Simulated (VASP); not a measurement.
Method: PBE GGA with D3 dispersion (zero damping), VASP's PBE PAW potentials (set 64) (plane waves; VASP 6.6.1).

VASP ran on this input.

KPOINTS:
```
Automatic
0
Gamma
9 9 5
```

POSCAR:
```
TiSe2
1
    1.7576296677    -3.0443039544     0.0000000000
    1.7576296677     3.0443039544    -0.0000000000
    0.0000000000    -0.0000000000     6.0560341677
Ti Se
1 2
Direct
  0.0000000000   0.0000000000   0.0000000000
  0.3333330000   0.6666670000   0.2561476434
  0.6666670000   0.3333330000   0.7438523566
```

### INCAR
```
! general
SYSTEM =TiSe2
PREC   =Accurate
ENCUT  =520
LREAL  =.False.
LASPH  =.True.

! electronic loop
EDIFF  =1E-6
NELM   =100
ALGO   =Normal
LMAXMIX=4

! smearing
ISMEAR =1
SIGMA  =0.1

! functional
GGA    =PE
IVDW   =11

! ions
IBRION =2
NSW    =60
ISIF   =3
EDIFFG =-0.02

! output
LWAVE  =.False.
LCHARG =.False.
```

POTCAR, in this order: Ti_sv Se (PBE.64 set). Program: vasp_std.

What VASP printed:

### OSZICAR
```
       N       E                     dE             d eps       ncg     rms          rms(c)
DAV:   1     0.200934153863E+03    0.20093E+03   -0.11785E+04  1600   0.147E+03
DAV:   2    -0.982992479548E+00   -0.20192E+03   -0.19957E+03  1760   0.367E+02
DAV:   3    -0.206914106972E+02   -0.19708E+02   -0.19373E+02  2624   0.103E+02
DAV:   4    -0.211790588379E+02   -0.48765E+00   -0.48752E+00  1832   0.169E+01
DAV:   5    -0.212049905595E+02   -0.25932E-01   -0.25930E-01  2632   0.317E+00    0.125E+01
DAV:   6    -0.199004872631E+02    0.13045E+01   -0.47740E+01  2192   0.490E+01    0.116E+01
DAV:   7    -0.184855075120E+02    0.14150E+01   -0.30685E+01  2280   0.360E+01    0.497E+00
DAV:   8    -0.182328610477E+02    0.25265E+00   -0.42092E+00  2016   0.151E+01    0.216E+00
DAV:   9    -0.181781144141E+02    0.54747E-01   -0.46788E-01  2024   0.505E+00    0.465E-01
DAV:  10    -0.181793962133E+02   -0.12818E-02   -0.27470E-02  1976   0.132E+00    0.248E-01
DAV:  11    -0.181799126184E+02   -0.51641E-03   -0.23331E-02  2352   0.974E-01    0.223E-01
DAV:  12    -0.181789696641E+02    0.94295E-03   -0.53188E-03  2200   0.469E-01    0.479E-02
DAV:  13    -0.181789779102E+02   -0.82462E-05   -0.78186E-05  1792   0.729E-02    0.270E-02
DAV:  14    -0.181789645997E+02    0.13311E-04   -0.74942E-05  2440   0.505E-02    0.653E-03
DAV:  15    -0.181789646575E+02   -0.57769E-07   -0.31590E-06  1648   0.121E-02
   1 F= -.18936438E+02 E0= -.18936296E+02  d E =-.189364E+02
       N       E                     dE             d eps       ncg     rms          rms(c)
DAV:   1    -0.181843522388E+02   -0.53876E-02   -0.12783E-01  1648   0.467E+00    0.468E-01
DAV:   2    -0.181825062267E+02    0.18460E-02   -0.24700E-02  1688   0.164E+00    0.222E-01
DAV:   3    -0.181815623184E+02    0.94391E-03   -0.13609E-02  2120   0.700E-01    0.194E-01
DAV:   4    -0.181810278340E+02    0.53448E-03   -0.38670E-03  2176   0.565E-01    0.564E-02
DAV:   5    -0.181810533848E+02   -0.25551E-04   -0.24951E-04  2000   0.132E-01    0.353E-02
DAV:   6    -0.181810709554E+02   -0.17571E-04   -0.71881E-05  2792   0.524E-02    0.159E-02
DAV:   7    -0.181810714400E+02   -0.48460E-06   -0.68457E-06  1656   0.271E-02
   2 F= -.18937079E+02 E0= -.18936914E+02  d E =-.641180E-03
       N       E                     dE             d eps       ncg     rms          rms(c)
DAV:   1    -0.181824306830E+02   -0.13597E-02   -0.26688E-02  1640   0.213E+00    0.213E-01
DAV:   2    -0.181820391306E+02    0.39155E-03   -0.50880E-03  1688   0.748E-01    0.101E-01
DAV:   3    -0.181818461323E+02    0.19300E-03   -0.27982E-03  2128   0.316E-01    0.877E-02
DAV:   4    -0.181817366805E+02    0.10945E-03   -0.80521E-04  2176   0.258E-01    0.261E-02
DAV:   5    -0.181817413144E+02   -0.46339E-05   -0.51045E-05  1992   0.607E-02    0.161E-02
DAV:   6    -0.181817444930E+02   -0.31786E-05   -0.14954E-05  2760   0.238E-02    0.728E-03
DAV:   7    -0.181817443423E+02    0.15071E-06   -0.13653E-06  1016   0.125E-02
   3 F= -.18937089E+02 E0= -.18936917E+02  d E =-.650974E-03
       N       E                     dE             d eps       ncg     rms          rms(c)
DAV:   1    -0.181816104816E+02    0.13401E-03   -0.36450E-03  1640   0.788E-01    0.788E-02
DAV:   2    -0.181815577619E+02    0.52720E-04   -0.68722E-04  1712   0.275E-01    0.369E-02
DAV:   3    -0.181815307610E+02    0.27001E-04   -0.37980E-04  2096   0.116E-01    0.323E-02
DAV:   4    -0.181815159464E+02    0.14815E-04   -0.10804E-04  2168   0.944E-02    0.949E-03
DAV:   5    -0.181815170807E+02   -0.11343E-05   -0.68726E-06  1928   0.223E-02    0.584E-03
DAV:   6    -0.181815179017E+02   -0.82100E-06   -0.15608E-06  1064   0.865E-03
   4 F= -.18937106E+02 E0= -.18936937E+02  d E =-.668094E-03
       N       E                     dE             d eps       ncg     rms          rms(c)
DAV:   1    -0.181823710116E+02   -0.85393E-03   -0.73825E-02  1648   0.344E+00    0.395E-01
DAV:   2    -0.181828235609E+02   -0.45255E-03   -0.57400E-02  2104   0.186E+00    0.358E-01
DAV:   3    -0.181801351225E+02    0.26884E-02   -0.24227E-02  2192   0.101E+00    0.111E-01
DAV:   4    -0.181799345874E+02    0.20054E-03   -0.12941E-03  2288   0.313E-01    0.337E-02
DAV:   5    -0.181799446648E+02   -0.10077E-04   -0.65126E-05  1744   0.678E-02    0.251E-02
DAV:   6    -0.181799549801E+02   -0.10315E-04   -0.27088E-05  2304   0.505E-02    0.688E-03
DAV:   7    -0.181799540937E+02    0.88637E-06   -0.55945E-06  1792   0.177E-02
   5 F= -.18937217E+02 E0= -.18937055E+02  d E =-.110514E-03
       N       E                     dE             d eps       ncg     rms          rms(c)
DAV:   1    -0.181808195641E+02   -0.86458E-03   -0.81789E-03  1672   0.114E+00    0.131E-01
DAV:   2    -0.181808658494E+02   -0.46285E-04   -0.63312E-03  2104   0.620E-01    0.121E-01
DAV:   3    -0.181805731942E+02    0.29266E-03   -0.26450E-03  2192   0.333E-01    0.382E-02
DAV:   4    -0.181805487993E+02    0.24395E-04   -0.15784E-04  2280   0.110E-01    0.118E-02
DAV:   5    -0.181805493216E+02   -0.52229E-06   -0.77155E-06  1752   0.244E-02
   6 F= -.18937253E+02 E0= -.18937087E+02  d E =-.147036E-03
```

OUTCAR:
```
------------------------ aborting loop because EDIFF is reached ----------------------------------------
 Edisp (eV)   -0.75670
  FORCE on cell =-STRESS in cart. coord.  units (eV):
  Direction    XX          YY          ZZ          XY          YZ          ZX
  --------------------------------------------------------------------------------------
  Total      -0.00754    -0.00754    -0.00705     0.00000    -0.00000     0.00000
  in kB      -0.18567    -0.18567    -0.17380     0.00000    -0.00000     0.00000
  external pressure =       -0.18 kB  Pullay stress =        0.00 kB
  volume of cell :       65.02
      direct lattice vectors                 reciprocal lattice vectors
     1.764187955 -3.055663242  0.000000000     0.283416514 -0.163630597  0.000000000
     1.764187955  3.055663242 -0.000000000     0.283416514  0.163630597 -0.000000000
     0.000000000  0.000000000  6.030852280     0.000000000  0.000000000  0.165814043
  FREE ENERGIE OF THE ION-ELECTRON SYSTEM (eV)
  ---------------------------------------------------
  free  energy   TOTEN  =       -18.9372531933 eV

  energy  without entropy=      -18.9367558765  energy(sigma->0) =      -18.93708742

 reached required accuracy - stopping structural energy minimisation
```
(Selected blocks of OUTCAR.)

**CONTCAR**
```
TiSe2
   1.00000000000000
     1.7641879549706330   -3.0556632419359184    0.0000000000000000
     1.7641879549706330    3.0556632419359184   -0.0000000000000000
     0.0000000000000000    0.0000000000000000    6.0308522802638365
  Ti              Se
     1     2
Direct
     0.0000000000000000    0.0000000000000000    0.0000000000000000
     0.3333330000000032    0.6666669999999968    0.2559588712062755
     0.6666669999999968    0.3333330000000032    0.7440411287937242
```

The compound is TiSe2 in the 1T layered structure. This run relaxes it. Symmetry was kept, so distortions that lower it aren't found. The start is the result of an earlier pass.
